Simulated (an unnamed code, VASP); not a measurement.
## WSeS: VASP beside the unnamed code

Wanted: the spread between two codes on one cell, functional and k mesh. The cell is taken from a series of runs on this material, whose earlier steps may have relaxed, scaled, displaced or heated it; both programs get it as it stands.

Calculated with unnamed-code development build; plane waves, with VASP 6.6.1 beside it; HSE06.

### Step 1. The structure

The cell holds 6 atoms: 2 W, 2 S and 2 Se. Its edges and angles: a = 3.217 Å, b = 3.217 Å, c = 42.200 Å, α = 90.0°, β = 90.0°, γ = 120.0°. Vacuum lies along c.

Coordinates:

```xyz
6
Lattice="3.2169 0.0000 0.0000 -1.6085 2.7859 0.0000 0.0000 0.0000 42.2000" Properties=species:S:1:pos:R:3
W     0.0000    1.8573   17.9041
W     1.6085    0.9286   24.1412
S     1.6085    0.9286   19.4583
S     1.6085    0.9286   16.3486
Se    0.0000    1.8573   25.8514
Se    0.0000    1.8573   22.4320
```

### Step 2. VASP: single point, HSE06

A single point takes one fixed geometry, so differences don't come from the geometry; what else differs is listed under the comparison.

Lines of VASP's logs that name or quote its potential files are left out.

The run reads the wave functions of an earlier VASP run, which isn't shown here.

INCAR reads:

```
SYSTEM = WSeS
PREC = Accurate
ENCUT = 400
EDIFF = 1E-06
NELM = 100
ISMEAR = 0
SIGMA = 0.01
LREAL = .FALSE.
ALGO = Normal
LHFCALC = .TRUE.
AEXX = 0.25
GGA = PE
HFSCREEN = 0.208
LASPH = .TRUE.
NBANDS = 24
PRECFOCK = Fast
LORBIT = 11
LWAVE = .FALSE.
LCHARG = .FALSE.
ISIF = 2
LDIPOL = .TRUE.
IDIPOL = 3
DIPOL = 0.5 0.5 0.498
LVHAR = .TRUE.
```

POSCAR reads:

```
WSeS
1.0
    3.2169024816      0.0000000000      0.0000000000
   -1.6084512408      2.7859192706      0.0000000000
    0.0000000000      0.0000000000     42.2000000000
W S Se
2 2 2
Direct
    0.3333333333      0.6666666667      0.4242674736
    0.6666666667      0.3333333333      0.5720666591
    0.6666666667      0.3333333333      0.4610968364
    0.6666666667      0.3333333333      0.3874071157
    0.3333333333      0.6666666667      0.6125928843
    0.3333333333      0.6666666667      0.5315640824
```

KPOINTS reads:

```
Automatic mesh
0
Gamma
6 6 1
0 0 0
```

PAW data sets: W, S and Se (PBE family, release 64).

Launch:

```sh
$ export OMP_NUM_THREADS=3
$ mpirun -np 1 vasp_std
```

Numbers of over 12 decimals in the logs are rounded to 6 here.

Log:

```text
[banner, memory and clock lines left out]
running    1 mpi-ranks, on    1 nodes
 distrk:  each k-point on    1 cores,    1 groups
 distr:  one band on    1 cores,    1 groups
 Offloading initialized ...    1 GPUs detected
 POSCAR found type information on POSCAR W S Se
 POSCAR found :  3 types and       6 ions
 LDA part: xc-table for (Slater+PW92), standard interpolation
 found WAVECAR, reading the header
 POSCAR, INCAR and KPOINTS ok, starting setup
 FFT: planning ... GRIDC
 FFT: planning ... GRID_SOFT
 FFT: planning ... GRID
 reading WAVECAR
 the WAVECAR file was read successfully
 initial charge from wavefunction
 entering main loop
       N       E                     dE             d eps       ncg     rms          rms(c)
DAV:   1    -0.539941222719E+02   -0.53994E+02   -0.20614E+00   344   0.150E+01    0.119E+01
DAV:   2    -0.539864398151E+02    0.76825E-02   -0.66623E-02   384   0.145E+00    0.691E+00
DAV:   3    -0.539847902677E+02    0.16495E-02   -0.19001E-02   440   0.726E-01    0.399E+00
DAV:   4    -0.539832156603E+02    0.15746E-02   -0.24210E-03   440   0.306E-01    0.242E+00
DAV:   5    -0.539830200963E+02    0.19556E-03   -0.17523E-03   448   0.201E-01    0.143E+00
DAV:   6    -0.539829558777E+02    0.64219E-04   -0.21239E-04   440   0.105E-01    0.799E-01
DAV:   7    -0.539829397237E+02    0.16154E-04   -0.81497E-05   472   0.536E-02    0.460E-01
DAV:   8    -0.539829345324E+02    0.51913E-05   -0.12972E-05   432   0.280E-02    0.279E-01
DAV:   9    -0.539829318650E+02    0.26674E-05   -0.76344E-06   440   0.203E-02    0.168E-01
DAV:  10    -0.539829297463E+02    0.21186E-05   -0.21974E-06   344   0.148E-02    0.985E-02
DAV:  11    -0.539829276628E+02    0.20835E-05   -0.13387E-06   304   0.124E-02    0.580E-02
DAV:  12    -0.539829257774E+02    0.18854E-05   -0.10671E-06   296   0.108E-02    0.357E-02
DAV:  13    -0.539829239955E+02    0.17819E-05   -0.82057E-07   304   0.944E-03    0.212E-02
DAV:  14    -0.539829222693E+02    0.17262E-05   -0.66740E-07   288   0.827E-03    0.132E-02
DAV:  15    -0.539829208494E+02    0.14199E-05   -0.55710E-07   304   0.732E-03    0.776E-03
DAV:  16    -0.539829196384E+02    0.12110E-05   -0.44172E-07   296   0.648E-03    0.515E-03
DAV:  17    -0.539829187573E+02    0.88117E-06   -0.36522E-07   264   0.578E-03
   1 F= -.53982919E+02 E0= -.53982919E+02  d E =-.852242E-35
```

OUTCAR, selected parts (step 2):

```text
ion  position               nearest neighbor table
   1  0.333  0.667  0.424-   3 2.42   3 2.42   3 2.42   4 2.42   4 2.42   4 2.42
   2  0.667  0.333  0.572-   6 2.52   6 2.52   6 2.52   5 2.52   5 2.52   5 2.52
   3  0.667  0.333  0.461-   1 2.42   1 2.42   1 2.42
   4  0.667  0.333  0.387-   1 2.42   1 2.42   1 2.42
   5  0.333  0.667  0.613-   2 2.52   2 2.52   2 2.52
   6  0.333  0.667  0.532-   2 2.52   2 2.52   2 2.52

  LATTYP: Found a hexagonal cell.
 ALAT       =     3.2169024816
 C/A-ratio  =    13.1182092840

 Subroutine GETGRP returns: Found  6 space group operations
 (whereof  6 operations were pure point group operations)

The static configuration has the point symmetry C_3v.

 Found      7 irreducible k-points:

   k-points           NKPTS =      7   k-points in BZ     NKDIM =     36   number of bands    NBANDS=     24

   dimension x,y,z NGX =    24 NGY =   24 NGZ =  280
   dimension x,y,z NGXF=    48 NGYF=   48 NGZF=  560

   ENCUT  =  400.0 eV  29.40 Ry    5.42 a.u.   5.25  5.25 68.82*2*pi/ulx,y,z

   NELECT =      36.0000    total number of electrons

 k-points in reciprocal lattice and weights: Automatic mesh
   0.00000000  0.00000000  0.00000000       0.028
   0.16666667  0.00000000  0.00000000       0.167
   0.33333333  0.00000000  0.00000000       0.167
   0.50000000  0.00000000  0.00000000       0.083
   0.16666667  0.16666667  0.00000000       0.167
   0.33333333  0.16666667  0.00000000       0.333
   0.33333333  0.33333333  0.00000000       0.056

  exchange ACFDT corr.  =         0.00000000  see jH, gK, PRB 81, 115126

 dipolmoment           0.000000      0.000000     -0.006916 electrons x Angstroem

 average (electrostatic) potential at core
       1 -44.1881       2 -43.3499       3 -90.4819       4 -90.4515       5 -56.4821
       6 -56.4919

 E-fermi :  -2.1069

 k-point     1 :       0.0000    0.0000    0.0000
  band No.  band energies     occupation
    ...
     14      -4.4268      2.00000
     15      -3.2878      2.00000
     16      -3.2878      2.00000
     17      -3.0967      2.00000
     18      -2.2864      2.00000
     19       0.6295      0.00000
     20       0.6295      0.00000
     21       0.7873      0.00000
     22       0.7873      0.00000
     23       1.6872      0.00000
    ...

 k-point     2 :       0.1667    0.0000    0.0000
  band No.  band energies     occupation
    ...
     14      -4.2009      2.00000
     15      -4.0107      2.00000
     16      -3.7029      2.00000
     17      -3.2860      2.00000
     18      -2.9399      2.00000
     19       0.1746      0.00000
     20       0.4193      0.00000
     21       0.4973      0.00000
     22       0.7254      0.00000
     23       1.2286      0.00000
    ...

 k-point     3 :       0.3333    0.0000    0.0000
  band No.  band energies     occupation
    ...
     14      -4.9040      2.00000
     15      -4.6328      2.00000
     16      -4.2006      2.00000
     17      -3.7349      2.00000
     18      -3.3186      2.00000
     19       0.2014      0.00000
     20       0.2273      0.00000
     21       0.6470      0.00000
     22       0.8908      0.00000
     23       1.4571      0.00000
    ...

  Total       -1.6731168     -1.6731168     -2.9312688      0.0000000      0.0000000      0.0000000
  in kB       -7.0879063     -7.0879063    -12.4178769      0.0000000      0.0000000      0.0000000
  external PRESSURE =      -8.8645632 kB  Pullay stress =       0.0000000 kB

  energy-cutoff  :      400.00
  volume of cell :      378.20
      direct lattice vectors                 reciprocal lattice vectors
     3.216902482  0.000000000  0.000000000     0.310858040  0.179473973 -0.000000000
    -1.608451241  2.785919271  0.000000000     0.000000000  0.358947946  0.000000000
     0.000000000  0.000000000 42.200000000     0.000000000 -0.000000000  0.023696682

 POSITION                                       TOTAL-FORCE (eV/Angst)
 -----------------------------------------------------------------------------------
     -0.00000      1.85728     17.90409        -0.000000      0.000000     -0.089980
      1.60845      0.92864     24.14121         0.000000     -0.000000      0.081524
      1.60845      0.92864     19.45829        -0.000000     -0.000000     -0.677432
      1.60845      0.92864     16.34858        -0.000000      0.000000      0.542217
     -0.00000      1.85728     25.85142        -0.000000     -0.000000     -0.628264
     -0.00000      1.85728     22.43200        -0.000000     -0.000000      0.771934
 -----------------------------------------------------------------------------------
    total drift:                               -0.000002      0.000000      0.001348

  FREE ENERGIE OF THE ION-ELECTRON SYSTEM (eV)
  ---------------------------------------------------
  free  energy   TOTEN  =       -53.9829187573 eV

  energy  without entropy=      -53.9829187573  energy(sigma->0) =      -53.98291876

 vacuum level on the upper side and lower side of the slab         3.152         3.292

 total charge
# of ion       s       p       d       tot
------------------------------------------
    1        0.641   0.708   4.396   5.745
    2        0.624   0.666   4.424   5.714
    3        1.355   2.358   0.000   3.713
    4        1.353   2.358   0.000   3.711
    5        1.489   2.393   0.073   3.954
    6        1.492   2.391   0.075   3.957
--------------------------------------------------
tot          6.953  10.873   8.968  26.794

[... 3 further parts left out ...]
```

This run has no spin polarisation, so a moment on W, if there is one, isn't seen. The data set W keeps the semicore shell frozen, which is cheaper and a little less accurate.

(Part 1 of 2 ends here.)

[Lines on the potential files, build, host, timing and source positions are cut from VASP's logs without a mark.]

[Logs are printed without paths, hosts, clocks, repeated set-up lines and the standing remarks that a program may print on its own settings, such as how far it seeks lower states.]

[Hosts, paths, dates, database ids (printed as entryN), source tags and the programs' standing remarks are cut or masked in the printed files.]

[VASP runs that did not converge can be left out without a line of their own.]
